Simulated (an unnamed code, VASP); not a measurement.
# Cross-check of AlSbP2 (CuAu-ordered zincblende type (invented)) between VASP and the unnamed code, part 2 of 2

Wanted: the spread between two codes on one cell, functional and k mesh. The cell is generated by rule, not measured, and may not be a known phase. The cell is taken from a series of runs on this material, whose earlier steps may have relaxed, scaled, displaced or heated it; both programs get it as it stands.

VASP 6.6.1 and the unnamed code.

So far: The structure; the unnamed code: relaxation of cell and atoms, PBEsol; VASP: relaxation of cell and atoms, PBEsol.

## Step 3: VASP: relaxation of cell and atoms, PBEsol (continued)

Level of this step: PBEsol; plane waves and PAW (Al, Sb, P); invented cell (VASP).

Numbers of over 12 decimals in the logs are rounded to 6 here.

OUTCAR, selected parts (step 3):

```text
ion  position               nearest neighbor table
   1  0.000  0.000  0.000-   3 2.37   3 2.37   4 2.37   4 2.37
   2  0.500  0.500  0.500-   4 2.68   4 2.68   3 2.68   3 2.68
   3  0.000  0.500  0.208-   1 2.37   1 2.37   2 2.68   2 2.68
   4  0.500  0.000  0.792-   1 2.37   1 2.37   2 2.68   2 2.68

  LATTYP: Found a simple tetragonal cell.
 ALAT       =     3.9803310000
 C/A-ratio  =     1.5485795026

 Subroutine GETGRP returns: Found  8 space group operations
 (whereof  8 operations were pure point group operations)

The static configuration has the point symmetry D_2d.

 Found    105 irreducible k-points:

   k-points           NKPTS =    105   k-points in BZ     NKDIM =    105   number of bands    NBANDS=     15

   dimension x,y,z NGX =    30 NGY =   30 NGZ =   48
   dimension x,y,z NGXF=    60 NGYF=   60 NGZF=   96

   ENCUT  =  500.0 eV  36.75 Ry    6.06 a.u.   7.26  7.26 11.24*2*pi/ulx,y,z

   NELECT =      18.0000    total number of electrons

 k-points in reciprocal lattice and weights: Automatic mesh
   0.00000000  0.00000000  0.00000000       0.001
   0.10000000  0.00000000  0.00000000       0.005
   0.20000000  0.00000000  0.00000000       0.005
   0.30000000  0.00000000  0.00000000       0.005
   0.40000000  0.00000000  0.00000000       0.005
   0.50000000  0.00000000  0.00000000       0.003
   0.10000000  0.10000000  0.00000000       0.005
   0.20000000  0.10000000  0.00000000       0.010
   0.30000000  0.10000000  0.00000000       0.010
[...]
0.50000000  0.40000000  0.50000000       0.005
   0.50000000  0.50000000  0.50000000       0.001

 average (electrostatic) potential at core
       1 -75.0064       2 -87.5678       3 -83.1071       4 -83.1071

 E-fermi :   5.6560

 k-point     1 :       0.0000    0.0000    0.0000
  band No.  band energies     occupation
    ...
      5       2.1152      2.00000
      6       2.9625      2.00000
      7       3.9007      2.00000
      8       4.1007      2.00000
      9       4.1007      2.00000
     10       6.2001      0.00000
     11       6.8004      0.00000
     12       6.8042      0.00000
     13       6.8042      0.00000
     14       7.4753      0.00000
    ...

 k-point     2 :       0.1000    0.0000    0.0000
  band No.  band energies     occupation
    ...
      5       2.1737      2.00000
      6       2.9365      2.00000
      7       2.9774      2.00000
      8       4.0816      2.00000
      9       4.7729      2.00000
     10       6.1831      0.00000
     11       6.8700      0.00000
     12       6.8706      0.00000
     13       7.2870      0.00000
     14       7.7742      0.00000
    ...

 k-point     3 :       0.2000    0.0000    0.0000
  band No.  band energies     occupation
    ...
      5       1.8608      2.00000
      6       2.3442      2.00000
      7       2.5989      2.00000
      8       4.0121      2.00000
      9       5.2652      2.00000
     10       6.1842      0.00000
     11       7.0628      0.00000
     12       7.1164      0.00000
     13       8.1197      0.00000
     14       8.7162      0.00000
    ...

  Total        0.0045985      0.0045985      0.0076448      0.0000000      0.0000000      0.0000000
  in kB        0.0751967      0.0751967      0.1250103      0.0000000      0.0000000      0.0000000
  external PRESSURE =       0.0918012 kB  Pullay stress =       0.0000000 kB

  energy-cutoff  :      500.00
  volume of cell :       97.98
      direct lattice vectors                 reciprocal lattice vectors
     3.967003748  0.000000000  0.000000000     0.252079419  0.000000000  0.000000000
     0.000000000  3.967003748  0.000000000     0.000000000  0.252079419  0.000000000
    -0.000000000  0.000000000  6.225912973    -0.000000000  0.000000000  0.160619014

 POSITION                                       TOTAL-FORCE (eV/Angst)
 -----------------------------------------------------------------------------------
      0.00000      0.00000      0.00000        -0.000000      0.000000      0.000000
      1.98350      1.98350      3.11296         0.000000     -0.000000      0.000000
     -0.00000      1.98350      1.29469         0.000000      0.000000     -0.000226
      1.98350      0.00000      4.93122        -0.000000      0.000000      0.000226
 -----------------------------------------------------------------------------------
    total drift:                               -0.000000     -0.000000      0.000000

  FREE ENERGIE OF THE ION-ELECTRON SYSTEM (eV)
  ---------------------------------------------------
  free  energy   TOTEN  =       -19.9122176274 eV

  energy  without entropy=      -19.9036464682  energy(sigma->0) =      -19.90793205

 reached required accuracy - stopping structural energy minimisation

 total charge
# of ion       s       p       d       tot
------------------------------------------
    1        0.394   0.370   0.000   0.764
    2        1.284   1.042   0.045   2.371
    3        1.057   1.437   0.000   2.495
    4        1.057   1.437   0.000   2.495
--------------------------------------------------
tot          3.793   4.287   0.045   8.125

[... 3 further parts left out ...]
```

CONTCAR:

```
AlSbP2
   1.00000000000000
     3.9670037476448359    0.0000000000000000    0.0000000000000000
     0.0000000000000000    3.9670037476448359    0.0000000000000000
    -0.0000000000000000    0.0000000000000000    6.2259129730738847
  Al              Sb              P
     1     1     2
Direct
     0.0000000000000000    0.0000000000000000    0.0000000000000000
     0.5000000000000000    0.5000000000000000    0.5000000000000000
     0.0000000000000000    0.5000000000000000    0.2079523764630960
     0.5000000000000000    0.0000000000000000    0.7920476234369023
```

## Step 4: Differences

Known differences besides the potentials themselves: the data sets hold 28 valence electrons in the unnamed code (on its default PAW (the set named soft_2) files) and 18 in VASP; the cutoff is 420 eV in the unnamed code and 500 eV in VASP; the unnamed code makes its cores anew for this functional, VASP keeps those of its PBE data sets; the unnamed code adds a Pulay correction to the stress that steers its cell, VASP none. Total energies have different zeros and are not compared.

Compared:

| quantity | unnamed code | VASP | difference |
| --- | --- | --- | --- |
| volume (Å³) | 97.90 | 97.98 | -0.08 % |
| edge a after relaxation, in the typed setting (Å) | 3.968 | 3.967 | +0.03 % |
| edge c after relaxation, in the typed setting (Å) | 6.218 | 6.226 | -0.13 % |

## Step 5: Summary of results

| Item | Value |
| --- | --- |
| difference in edge c after relaxation, in the typed setting (relaxation of cell and atoms, PBEsol) | -0.13 % |

In words: The difference in edge c after relaxation, in the typed setting is -0.13 % (relaxation of cell and atoms, PBEsol), within the 1.2 % picked in this series as the mark of a large difference, as far as the stopping tolerances let one tell. The data sets hold unlike numbers of valence electrons (28 in the unnamed code and 18 in VASP), so part of the differences may come from the potentials. 1 further pair of this series is not shown here. How closely two codes agree says nothing of how well the functional describes the real material.

Run times and hardware (cell relaxation, PBEsol, AlSbP2, 4 atoms, k-mesh 10×10×8), on shared hosts:

| program | cutoff | hardware | wall time |
| --- | --- | --- | --- |
| VASP | 500 eV | 1 MPI rank of AMD EPYC 9R14 (Zen 4) | not given |
| unnamed code | 420 eV | 2 threads of AMD EPYC 9R45 (Zen 5) | 14 s |

[Lines on the potential files, build, host, timing and source positions are cut from VASP's logs without a mark.]

[Logs are printed without paths, hosts, clocks, repeated set-up lines and the standing remarks that a program may print on its own settings, such as how far it seeks lower states.]

[Hosts, paths, dates, database ids (printed as entryN), source tags and the programs' standing remarks are cut or masked in the printed files.]

[VASP runs that did not converge can be left out without a line of their own.]
